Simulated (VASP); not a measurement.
Input:

```
CELL_PARAMETERS angstrom
      3.67072     0.00000     0.00000
     -1.83536     3.17894     0.00000
      0.00000     0.00000    20.06489
ATOMIC_POSITIONS crystal
  S  0.66667 0.33333 0.42216
  S  0.33333 0.66667 0.57784
  Sn 0.00000 0.00000 0.50000
```

Calculation: r2SCAN meta-GGA, VASP's PBE PAW potentials (set 64) (plane waves; VASP). Run with PREC = Normal, EDIFF = 1E-5, 400 eV cut-off, 12×12×1 Γ-centred mesh, Gaussian smearing of 0.050 eV, potentials S Sn_d.

Question: The ions and cell shape at fixed volume are relaxed. What does this cell relax into?

Answer: 
```
CELL_PARAMETERS angstrom
      3.66825     0.00000     0.00000
     -1.83413     3.17680     0.00000
      0.00000     0.00000    20.09191
ATOMIC_POSITIONS crystal
  S  0.66667 0.33333 0.42710
  S  0.33333 0.66667 0.57290
  Sn 0.00000 0.00000 0.50000
```

Question: How much energy does the relaxation gain?

Answer: The energy (σ→0) changes by -36.5 meV/atom, in 8 ionic steps.

The cell is a sheet with vacuum, built from SnS2 (1T layered).
